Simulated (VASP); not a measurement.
# LaAs (zincblende type (invented)) (F-43m) in VASP: single point with PBE

Aim: the single point of LaAs (zincblende type (invented)) with PBE.

Program: VASP 6.6.1. These are calculated values, not measurements. Logs are shortened: lines on timing, memory, paths and dates and some standing lists are left out, and cuts for length are marked.

### 1 The cell of the first run

Symmetry: F-43m, No. 216, cubic system. The conventional cell has a = 6.843 Å, b = 6.843 Å, c = 6.843 Å, α = 90.00°, β = 90.00°, γ = 90.00°. La (site symmetry -43m) has 4 As at 2.96 Å within 3.9 Å. As (site symmetry -43m) has 4 La at 2.96 Å within 3.9 Å.

### 2 Single point, PBE (strain hydro of +0.005)

INCAR

```
SYSTEM = LaAs
PREC = Accurate ; ENCUT = 520
EDIFF = 1E-6 ; ISMEAR = 0
SIGMA = 0.01 ; LREAL = .FALSE.
LASPH = .TRUE. ; NELM = 80
ALGO = Normal ; ISIF = 2
LWAVE = .FALSE. ; LCHARG = .TRUE.
GGA = PE ; LELF = .TRUE.
LVHAR = .TRUE. ; NBANDS = 15
```

KPOINTS

```
Automatic mesh
0
G
  6 6 6
  0 0 0
```

POSCAR

```
LaAs
1.0
    0.0000000000      3.4214544802      3.4214544802
    3.4214544802      0.0000000000      3.4214544802
    3.4214544802      3.4214544802      0.0000000000
La As
1 1
Direct
    0.0000000000      0.0000000000      0.0000000000
    0.7500000000      0.7500000000      0.7500000000
```

Potentials or basis: VASP PAW PBE potentials, release 64 (La, As).

Started as:

```bash
$ cat potpaw_PBE.64/La/POTCAR potpaw_PBE.64/As/POTCAR > POTCAR
$ mpirun -np 1 vasp_std > vasp.out
```

OUTCAR:

```text
SYSTEM = LaAs
   PREC = Accurate
   ENCUT = 520
   EDIFF = 1E-6
   ISMEAR = 0
   LREAL = .FALSE.
   LASPH = .TRUE.
   NELM = 80
   ISIF = 2
   GGA = PE

 ion  position               nearest neighbor table
   1  0.000  0.000  0.000-   2 2.96   2 2.96   2 2.96   2 2.96
   2  0.750  0.750  0.750-   1 2.96   1 2.96   1 2.96   1 2.96

  LATTYP: Found a face centered cubic cell.
 ALAT       =     6.8429089604

  Lattice vectors:

 A1 = (   0.0000000000,   3.4214544802,   3.4214544802)
 A2 = (   3.4214544802,   0.0000000000,   3.4214544802)
 A3 = (   3.4214544802,   3.4214544802,   0.0000000000)

Analysis of symmetry for initial positions (statically):
=====================================================================
 Subroutine PRICEL returns:
 Original cell was already a primitive cell.

 Routine SETGRP: Setting up the symmetry group for a
 face centered cubic supercell.

 Subroutine GETGRP returns: Found 24 space group operations
 (whereof 24 operations were pure point group operations)
 out of a pool of 48 trial point group operations.

The static configuration has the point symmetry T_d .

Analysis of symmetry for dynamics (positions and initial velocities):
=====================================================================
 Subroutine PRICEL returns:
 Original cell was already a primitive cell.

 Routine SETGRP: Setting up the symmetry group for a
 face centered cubic supercell.

 Subroutine GETGRP returns: Found 24 space group operations
 (whereof 24 operations were pure point group operations)
 out of a pool of 48 trial point group operations.

The dynamic configuration has the point symmetry T_d .

 Subroutine INISYM returns: Found 24 space group operations
 (whereof 24 operations are pure point group operations),
 and found     1 'primitive' translations

----------------------------------------------------------------------------------------

                                     Primitive cell

  volume of cell :      80.1055

  direct lattice vectors                    reciprocal lattice vectors
     0.000000000  3.421454480  3.421454480    -0.146136680  0.146136680  0.146136680
     3.421454480  0.000000000  3.421454480     0.146136680 -0.146136680  0.146136680
     3.421454480  3.421454480  0.000000000     0.146136680  0.146136680 -0.146136680

  length of vectors
     4.838667329  4.838667329  4.838667329     0.253116155  0.253116155  0.253116155

  position of ions in fractional coordinates (direct lattice)
     0.000000000  0.000000000  0.000000000
     0.750000000  0.750000000  0.750000000

  ion indices of the primitive-cell ions
   primitive index   ion index
                 1           1
                 2           2

----------------------------------------------------------------------------------------

 KPOINTS: Automatic mesh

Automatic generation of k-mesh.
 Grid dimensions read from file:
 generate k-points for:    6    6    6

 Generating k-lattice:

  Cartesian coordinates                     Fractional coordinates (reciprocal lattice)
    -0.024356113  0.024356113  0.024356113     0.166666667  0.000000000  0.000000000
     0.024356113 -0.024356113  0.024356113     0.000000000  0.166666667  0.000000000
     0.024356113  0.024356113 -0.024356113     0.000000000  0.000000000  0.166666667

  Length of vectors
     0.042186026  0.042186026  0.042186026

  Shift w.r.t. Gamma in fractional coordinates (k-lattice)
     0.000000000  0.000000000  0.000000000

 Subroutine IBZKPT returns following result:
 ===========================================

 Found     16 irreducible k-points:

 Following reciprocal coordinates:
            Coordinates               Weight
  0.000000  0.000000  0.000000      1.000000
  0.166667  0.000000  0.000000      8.000000
  0.333333  0.000000  0.000000      8.000000
  0.500000  0.000000  0.000000      4.000000
  0.166667  0.166667  0.000000      6.000000
  0.333333  0.166667  0.000000     24.000000
[... 8 lines left out ...]
 -0.333333  0.333333  0.166667     24.000000
 -0.333333  0.500000  0.166667     12.000000
   k-points           NKPTS =     16   k-points in BZ     NKDIM =     16   number of bands    NBANDS=     15
   number of dos      NEDOS =    301   number of ions     NIONS =      2
   total plane-waves  NPLWV =  46656
   dimension x,y,z NGX =    36 NGY =   36 NGZ =   36
   dimension x,y,z NGXF=    72 NGYF=   72 NGZF=   72
   ions per type =               1   1
   NGX,Y,Z   is equivalent  to a cutoff of  12.37, 12.37, 12.37 a.u.
   NGXF,Y,Z  is equivalent  to a cutoff of  24.74, 24.74, 24.74 a.u.
 SYSTEM =  LaAs
   PREC   = accura    normal or accurate (medium, high low for compatibility)
   ISTART =      0    job   : 0-new  1-cont  2-samecut
   ICHARG =      2    charge: 1-file 2-atom 10-const
   ISPIN  =      1    spin polarized calculation?
   LNONCOLLINEAR =      F non collinear calculations
   LSORBIT =      F    spin-orbit coupling
   LASPH  =      T    aspherical Exc in radial PAW
   ENCUT  =  520.0 eV  38.22 Ry    6.18 a.u.   9.00  9.00  9.00*2*pi/ulx,y,z
   NELM   =     80;   NELMIN=  2; NELMDL= -5     # of ELM steps
   EDIFF  = 0.1E-05   stopping-criterion for ELM
   LREAL  =      F    real-space projection
   EDIFFG = 0.1E-04   stopping-criterion for IOM
   NSW    =      0    number of steps for IOM
   IBRION =     -1    ionic relax: 0-MD 1-quasi-New 2-CG
   NFREE  =      0    steps in history (QN), initial steepest desc. (CG)
   ISIF   =      2    stress and relaxation
   ISYM   =      2    0-nonsym 1-usesym 2-fastsym
   POTIM  = 0.5000    time-step for ionic-motion
   TEBEG  =    0.0;   TEEND  =   0.0 temperature during run
   PSTRESS=    0.0 pullay stress
   NELECT =      16.0000    total number of electrons
   NUPDOWN=      -1.0000    fix difference up-down
   EMIN   =  10.00;   EMAX   =-10.00  energy-range for DOS
   EFERMI =   0.00;   METHOD = LEGACY
   ISMEAR =     0;   SIGMA  =   0.01  broadening in eV -4-tet -1-fermi 0-gaus
   EFERMI_NEDOS =   21; number of points for ismear=-14 and -15
   IALGO  =     38    algorithm
   IMIX   =      4    mixing-type and parameters
     AMIX     =   0.40;   BMIX     =  1.00
     AMIX_MAG =   1.60;   BMIX_MAG =  1.00
  volume/ion in A,a.u.               =      40.05       270.29
  Fermi-wavevector in a.u.,A,eV,Ry     =   0.956961  1.808393 12.459856  0.915774
  Thomas-Fermi vector in A             =   2.085936
   LORBIT       =      0    0 simple, 1 ext, 2 COOP (PROOUT), +10 PAW based schemes
   GGA     = PE    functional components
   LHFCALC =     F    Hartree Fock is set to
   AEXX    =    0.0000 exact exchange contribution
   IVDW    =     0    specifies the selected vdW correction
   LEPSILON=     F    determine dielectric tensor
   LRPA    =     F    only Hartree local field effects (RPA)
 non-spin polarized calculation
 Gauss-broadening in eV      SIGMA  =   0.01
  energy-cutoff  :      520.00
  volume of cell :       80.11
 maximum number of plane-waves:      2176
   NGX = 17   NGY = 17   NGZ = 17

 number of electron      15.9999999 magnetization

 Free energy of the ion-electron system (eV)
  ---------------------------------------------------
  ext. energy  EPLUGINS =         0.00000000
  ---------------------------------------------------
  free energy    TOTEN  =       -11.72638803 eV

  energy without entropy =      -11.72638803  energy(sigma->0) =      -11.72638803

 E-fermi :   3.1734     XC(G=0):  -8.0303

 val. band max:        3.0924782355   @ k =  -0.3333   0.5000   0.1667
 cond. band min:       4.5663170259   @ k =  -0.3333   0.5000   0.1667
 fundamental gap:      1.4738387904
 Fermi energy:         3.1734243055

 k-point     1 :       0.0000    0.0000    0.0000
  band No.  band energies     occupation
      1     -29.0645      2.00000
      2     -12.7240      2.00000
      3     -12.7240      2.00000
      4     -12.7240      2.00000
      5      -5.8599      2.00000
      6       1.9843      2.00000
      7       1.9843      2.00000
      8       1.9843      2.00000
      9       4.6491      0.00000
     10       5.6629      0.00000
     11       5.6629      0.00000
     12       5.6629      0.00000
     13       5.7995      0.00000
     14       5.7995      0.00000
     15       5.7995      0.00000

 k-point     2 :       0.1667    0.0000    0.0000
  band No.  band energies     occupation
      1     -29.0620      2.00000
      2     -12.7853      2.00000
      3     -12.7309      2.00000
      4     -12.7309      2.00000
      5      -5.7375      2.00000
      6       1.8033      2.00000
      7       2.0867      2.00000
      8       2.0867      2.00000
      9       5.0719      0.00000
     10       5.5907      0.00000
     11       5.5907      0.00000
     12       5.6467      0.00000
     13       5.7598      0.00000
     14       5.7598      0.00000
     15       5.8009      0.00000

 k-point     3 :       0.3333    0.0000    0.0000
  band No.  band energies     occupation
      1     -29.0570      2.00000
      2     -12.9027      2.00000
      3     -12.7447      2.00000
      4     -12.7447      2.00000
      5      -5.5087      2.00000
      6       1.7865      2.00000
      7       2.2697      2.00000
      8       2.2697      2.00000
      9       5.3619      0.00000
     10       5.5319      0.00000
     11       5.5319      0.00000
     12       5.6197      0.00000
     13       5.7580      0.00000
     14       5.7580      0.00000
     15       5.8037      0.00000

 k-point     4 :       0.5000    0.0000    0.0000
  band No.  band energies     occupation
      1     -29.0545      2.00000
      2     -12.9590      2.00000
      3     -12.7515      2.00000
      4     -12.7515      2.00000
      5      -5.4033      2.00000
      6       1.9422      2.00000
      7       2.3448      2.00000
      8       2.3448      2.00000
      9       5.3770      0.00000
     10       5.5438      0.00000
     11       5.5559      0.00000
     12       5.5559      0.00000
     13       5.7651      0.00000
     14       5.7651      0.00000
     15       5.8051      0.00000
[... 163 lines left out ...]
 k-point    14 :       0.5000    0.3333    0.1667
  band No.  band energies     occupation
      1     -29.0537      2.00000
      2     -12.9220      2.00000
      3     -12.7989      2.00000
      4     -12.7669      2.00000
      5      -5.3529      2.00000
      6       1.6810      2.00000
      7       2.3819      2.00000
      8       2.6984      2.00000
      9       4.9638      0.00000
     10       5.4706      0.00000
     11       5.6153      0.00000
     12       5.6627      0.00000
     13       5.7277      0.00000
     14       5.7816      0.00000
     15       5.8629      0.00000

 k-point    15 :      -0.3333    0.3333    0.1667
  band No.  band energies     occupation
      1     -29.0520      2.00000
      2     -12.9399      2.00000
      3     -12.8182      2.00000
      4     -12.7768      2.00000
      5      -5.2801      2.00000
      6       2.0519      2.00000
      7       2.1172      2.00000
      8       2.8673      2.00000
      9       4.7538      0.00000
     10       5.5007      0.00000
     11       5.6010      0.00000
     12       5.6551      0.00000
     13       5.7319      0.00000
     14       5.7768      0.00000
     15       5.8607      0.00000

 k-point    16 :      -0.3333    0.5000    0.1667
  band No.  band energies     occupation
      1     -29.0512      2.00000
      2     -12.9510      2.00000
      3     -12.8144      2.00000
      4     -12.7924      2.00000
      5      -5.2430      2.00000
      6       1.6588      2.00000
      7       2.5477      2.00000
      8       3.0925      2.00000
      9       4.5663      0.00000
     10       5.5034      0.00000
     11       5.5932      0.00000
     12       5.6690      0.00000
     13       5.7135      0.00000
     14       5.7915      0.00000
     15       5.8786      0.00000

------------------------ aborting loop because EDIFF is reached ----------------------------------------

  FORCE on cell =-STRESS in cart. coord.  units (eV):
  Direction    XX          YY          ZZ          XY          YZ          ZX
  --------------------------------------------------------------------------------------
  -------------------------------------------------------------------------------------
  Total       -0.3090420     -0.3090420     -0.3090420      0.0000000     -0.0000000      0.0000000
  in kB       -6.1810998     -6.1810998     -6.1810998      0.0000000     -0.0000000      0.0000000
  external PRESSURE =      -6.1810998 kB  Pullay stress =       0.0000000 kB

 VOLUME and BASIS-vectors are now :
 -----------------------------------------------------------------------------
  energy-cutoff  :      520.00
  volume of cell :       80.11
      direct lattice vectors                 reciprocal lattice vectors
     0.000000000  3.421454480  3.421454480    -0.146136680  0.146136680  0.146136680
     3.421454480  0.000000000  3.421454480     0.146136680 -0.146136680  0.146136680
     3.421454480  3.421454480  0.000000000     0.146136680  0.146136680 -0.146136680

 POSITION                                       TOTAL-FORCE (eV/Angst)
 -----------------------------------------------------------------------------------
      0.00000      0.00000      0.00000        -0.000000     -0.000000     -0.000000
      5.13218      5.13218      5.13218         0.000000      0.000000      0.000000
 -----------------------------------------------------------------------------------
    total drift:                               -0.000000     -0.000000     -0.000000

  FREE ENERGIE OF THE ION-ELECTRON SYSTEM (eV)
  ---------------------------------------------------
  free  energy   TOTEN  =       -11.7263880347 eV

  energy  without entropy=      -11.7263880347  energy(sigma->0) =      -11.72638803
```

Wall time 63 s (1 thread of AMD EPYC, shared host); peak memory 0.19 GiB.

What came out:

```
Free energy            : -11.7264 eV
Pressure               : -0.6 GPa
Band gap on the k mesh : 1.47 eV
```

Levels at points of the mesh, in eV from the valence-band top:
| k point | band 6 | band 7 | band 8 | band 9 | band 10 | band 11 |
| --- | --- | --- | --- | --- | --- | --- |
| (0.00, 0.00, 0.00) | -1.11 | -1.11 | -1.11 | 1.56 | 2.57 | 2.57 |
| (0.50, 0.00, 0.00) | -1.15 | -0.75 | -0.75 | 2.28 | 2.45 | 2.46 |
| (0.50, 0.50, 0.00) | -1.80 | -0.02 | -0.02 | 1.53 | 2.41 | 2.52 |

Caveat: the cell differs from its parent crystal (strain hydro of +0.005); spin-orbit coupling is left out, which moves the levels of the heavy elements. A k mesh can miss the band edges.
